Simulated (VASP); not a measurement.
# Driving VASP from ASE on LaAgSb2, part 2 of 4

Do ASE scripts that read LaAgSb2 from different structure formats give one answer, and do several routes find one equilibrium volume? All runs use LDA. Left out of this account: 1 further run (self-consistent run: a reference on another mesh). The start is a computed cell from the Materials Project.

VASP 6.6.1; LDA; plane waves and PAW (La, Ag, Sb).

Still holding for the runs below: The k-mesh is coarse for a metal.

So far. Step 2 (Total energy, forces and stress (LDA, through ASE)): The pressure is -4.77 GPa and the largest force 0.162 eV/Å, so the cell is not at a minimum at these settings.

## 3. Total energy, forces and stress (LDA, through ASE), try 2

The single point through ASE, with the structure read from a CIF with its space group. The mesh changes to 5×5×2, so this is no clean test of the format.

run.py

```python
import numpy as np
from ase.calculators.vasp import Vasp
from ase.io import read
from ase.dft.bandgap import bandgap

atoms = read('LaAgSb2.cif')

calc = Vasp(
    xc='lda',
    pp='LDA',
    prec='Accurate',
    encut=400,
    ediff=1e-06,
    nelm=100,
    ismear=-1,
    sigma=0.05,
    lreal=False,
    algo='Normal',
    nbands=40,
    lasph=True,
    lorbit=11,
    lwave=False,
    lcharg=False,
    kpar=4,
    ncore=2,
    isif=2,
    pp_version='64',
    setups={'La': '', 'Ag': '', 'Sb': ''},
    kpts=(5, 5, 2),
    gamma=True,
    txt='vasp.out',
)
atoms.calc = calc

print("energy (eV):", round(atoms.get_potential_energy(), 6))
print("Fermi level (eV):", round(calc.get_fermi_level(), 4))
print("forces (eV/A):")
print(np.round(atoms.get_forces(), 4))
print("stress (GPa, Voigt, tension positive):", np.round(atoms.get_stress() * 160.21766, 3))
gap, p1, p2 = bandgap(calc, direct=False)
print("gap on the mesh (eV):", round(gap, 4))
```

LaAgSb2.cif

```cif
data_LaAgSb2
_cell_length_a 4.40346175
_cell_length_b 4.40346175
_cell_length_c 11.06681976
_cell_angle_alpha 90.00000000
_cell_angle_beta 90.00000000
_cell_angle_gamma 90.00000000
_space_group_name_H-M_alt 'P4/nmm'
_space_group_name_Hall 'P 4ab 2ab -1ab'
_space_group_IT_number 129
loop_
_space_group_symop_operation_xyz
'x,y,z'
'-y+1/2,x+1/2,z'
'-x,-y,z'
'y+1/2,-x+1/2,z'
'x+1/2,-y+1/2,-z'
'-y,-x,-z'
'-x+1/2,y+1/2,-z'
'y,x,-z'
'-x+1/2,-y+1/2,-z'
'y,-x,-z'
'x+1/2,y+1/2,-z'
'-y,x,-z'
'-x,y,z'
'y+1/2,x+1/2,z'
'x,-y,z'
'-y+1/2,-x+1/2,z'
loop_
_atom_site_label
_atom_site_type_symbol
_atom_site_symmetry_multiplicity
_atom_site_Wyckoff_symbol
_atom_site_fract_x
_atom_site_fract_y
_atom_site_fract_z
_atom_site_occupancy
La1 La 2 c 0.0000000000 0.5000000000 0.2629930000 1
Ag1 Ag 2 a 0.0000000000 0.0000000000 0.0000000000 1
Sb1 Sb 2 c 0.0000000000 0.5000000000 0.8333123600 1
Sb2 Sb 2 b 0.0000000000 0.0000000000 0.5000000000 1
```

The projector-augmented-wave data sets are La, Ag and Sb (LDA family, release 64).

Run with:

```
> export ASE_VASP_COMMAND="mpirun -np 8 vasp_std"
> python run.py
```

The log of the run:

```text
energy (eV): -43.929292
Fermi level (eV): 7.7123
forces (eV/A):
[[ 0.      0.     -0.1155]
 [-0.     -0.      0.1155]
 [ 0.     -0.      0.    ]
 [ 0.      0.      0.    ]
 [ 0.      0.      0.1512]
 [ 0.     -0.     -0.1512]
 [ 0.     -0.      0.    ]
 [ 0.      0.      0.    ]]
stress (GPa, Voigt, tension positive): [ 4.279  4.279  5.263 -0.    -0.    -0.   ]
gap on the mesh (eV): 0.0
```

Wall time 9.6 s (8 MPI ranks of Intel Xeon 6975P-C (Granite Rapids), shared host); peak memory 1.4 GiB.

The INCAR that ASE wrote:

```
ENCUT = 400.000000
SIGMA = 0.050000
EDIFF = 1.00e-06
ALGO = Normal
PREC = Accurate
ISIF = 2
ISMEAR = -1
KPAR = 4
LORBIT = 11
NBANDS = 40
NELM = 100
NCORE = 2
LASPH = .TRUE.
LCHARG = .FALSE.
LWAVE = .FALSE.
LREAL = .FALSE.
```

The KPOINTS that ASE wrote:

```
KPOINTS created by Atomic Simulation Environment
0
Gamma
5 5 2
0 0 0
```

VASP's own log, vasp.out:

```text
[banner, memory and clock lines left out]
running    8 mpi-ranks, on    1 nodes
 distrk:  each k-point on    2 cores,    4 groups
 distr:  one band on    2 cores,    1 groups

 POSCAR found type information on POSCAR LaAgSb
 POSCAR found :  3 types and       8 ions
 LDA part: xc-table for (Slater(with rela. corr.)+CA(PZ))
 , standard interpolation
 POSCAR, INCAR and KPOINTS ok, starting setup
 FFT: planning ... GRIDC
 FFT: planning ... GRID_SOFT
 FFT: planning ... GRID
 WAVECAR not read
 entering main loop
       N       E                     dE             d eps       ncg     rms          rms(c)
DAV:   1     0.545992758494E+03    0.54599E+03   -0.19656E+04   960   0.154E+03
DAV:   2     0.864872467278E+02   -0.45951E+03   -0.42892E+03  1144   0.323E+02
DAV:   3    -0.231112791378E+02   -0.10960E+03   -0.10387E+03  1368   0.162E+02
DAV:   4    -0.439653103665E+02   -0.20854E+02   -0.19431E+02  1840   0.666E+01
DAV:   5    -0.456904711103E+02   -0.17252E+01   -0.16225E+01  1720   0.197E+01    0.104E+01
DAV:   6    -0.440148590212E+02    0.16756E+01   -0.24408E+01  1704   0.345E+01    0.877E+00
DAV:   7    -0.440033612843E+02    0.11498E-01   -0.32008E+00  1512   0.123E+01    0.490E+00
DAV:   8    -0.439575707286E+02    0.45791E-01   -0.81779E-01  1656   0.526E+00    0.158E+00
DAV:   9    -0.439415512686E+02    0.16019E-01   -0.10355E-01  1600   0.244E+00    0.239E-01
DAV:  10    -0.439412130571E+02    0.33821E-03   -0.14811E-02  1704   0.709E-01    0.130E-01
DAV:  11    -0.439412638430E+02   -0.50786E-04   -0.10566E-03  1632   0.194E-01    0.491E-02
DAV:  12    -0.439412623100E+02    0.15330E-05   -0.20807E-04  1648   0.963E-02    0.138E-02
DAV:  13    -0.439412641356E+02   -0.18257E-05   -0.25354E-05  1576   0.275E-02    0.484E-03
DAV:  14    -0.439412643155E+02   -0.17982E-06   -0.30085E-06  1048   0.114E-02
   1 F= -.43941264E+02 E0= -.43929292E+02  d E =-.239442E-01
```

OUTCAR, selected parts (step 3):

```text
 Found     12 irreducible k-points:

   k-points           NKPTS =     12   k-points in BZ     NKDIM =     12   number of bands    NBANDS=     40

   NELECT =      64.0000    total number of electrons

 E-fermi :   7.7123

 k-point     1 :       0.0000    0.0000    0.0000
  band No.  band energies     occupation
    ...
     26       4.9142      2.00000
     27       6.5706      2.00000
     28       6.5706      2.00000
     29       6.7632      2.00000
     30       6.9937      2.00000
     31       8.1155      0.00063
     32       8.1155      0.00063
     33       8.1283      0.00049
     34       9.0896      0.00000
     35       9.3524      0.00000
    ...

 k-point     2 :       0.2000    0.0000    0.0000
  band No.  band energies     occupation
    ...
     28       6.3666      2.00000
     29       6.6685      2.00000
     30       7.3285      1.99907
     31       7.4297      1.99300
     32       7.6039      1.79452
     33       8.8333      0.00000
     34       9.0812      0.00000
     35       9.1969      0.00000
     36       9.3088      0.00000
     37       9.3797      0.00000
    ...

  Total       -5.7314961     -5.7314961     -7.0494184      0.0000000      0.0000000      0.0000000
  in kB      -42.7924633    -42.7924633    -52.6323280      0.0000000      0.0000000      0.0000000
  external PRESSURE =     -46.0724182 kB  Pullay stress =       0.0000000 kB

 POSITION                                       TOTAL-FORCE (eV/Angst)
 -----------------------------------------------------------------------------------
      0.00000      2.20173      2.91050         0.000000      0.000000     -0.115480
      2.20173      0.00000      8.15632        -0.000000     -0.000000      0.115480
      0.00000      0.00000      0.00000         0.000000     -0.000000      0.000000
      2.20173      2.20173      0.00000         0.000000      0.000000      0.000000
      0.00000      2.20173      9.22212         0.000000      0.000000      0.151190
      2.20173      0.00000      1.84470         0.000000     -0.000000     -0.151190
      0.00000      0.00000      5.53341         0.000000     -0.000000      0.000000
      2.20173      2.20173      5.53341         0.000000      0.000000      0.000000
 -----------------------------------------------------------------------------------
    total drift:                                0.000000      0.000000     -0.000000

  FREE ENERGIE OF THE ION-ELECTRON SYSTEM (eV)
  ---------------------------------------------------
  free  energy   TOTEN  =       -43.9412643155 eV

  energy  without entropy=      -43.9173200797  energy(sigma->0) =      -43.92929220

 total charge
# of ion       s       p       d       f       tot
--------------------------------------------------
    1        2.022   5.627   0.712   0.152   8.513
    2        2.022   5.627   0.712   0.152   8.513
    3        0.398   0.327   9.144   0.000   9.869
    4        0.398   0.327   9.144   0.000   9.869
    5        1.133   1.339   0.029   0.000   2.501
    6        1.133   1.339   0.029   0.000   2.501
    7        1.188   1.230   0.031   0.000   2.448
    8        1.188   1.230   0.031   0.000   2.448
--------------------------------------------------
tot          9.481  17.047  19.830   0.304  46.662

[... 7 parts as in an earlier step ...]

[... 6 further parts left out ...]
```

At this level the cell is under a tension of 4.6 GPa, so at these settings it is away from equilibrium.

Numbers from this step:

```yaml
irreducible_k_points: 12
free_energy_toten: -43.94 eV
energy_at_zero_smearing: -43.93 eV
fermi_energy: 7.712 eV
pressure: -4.607 GPa
```

Force by atom:

```csv
atom,x (eV/Å),y (eV/Å),z (eV/Å),size
La1,0.000,0.000,-0.115,0.115
La2,0.000,0.000,0.115,0.115
Ag3,0.000,0.000,0.000,0.000
Ag4,0.000,0.000,0.000,0.000
Sb5,0.000,0.000,0.151,0.151
Sb6,0.000,0.000,-0.151,0.151
Sb7,0.000,0.000,0.000,0.000
Sb8,0.000,0.000,0.000,0.000
```

The energy lies +5.82 meV an atom from the first script, on another mesh.

(Continued in part 3 of 4.)

[Lines on the potential files, build, host, timing and source positions are cut from VASP's logs without a mark.]

[Logs are printed without paths, hosts, clocks, repeated set-up lines and the standing remarks that a program may print on its own settings, such as how far it seeks lower states.]

[Hosts, paths, dates, database ids (printed as entryN), source tags and the programs' standing remarks are cut or masked in the printed files.]

[A measured line is paired with the nearest computed mode of its activity, which favours agreement.]

[In band tables of VASP the shares of atoms and orbitals are scaled to a sum of 1 inside the atoms' spheres.]
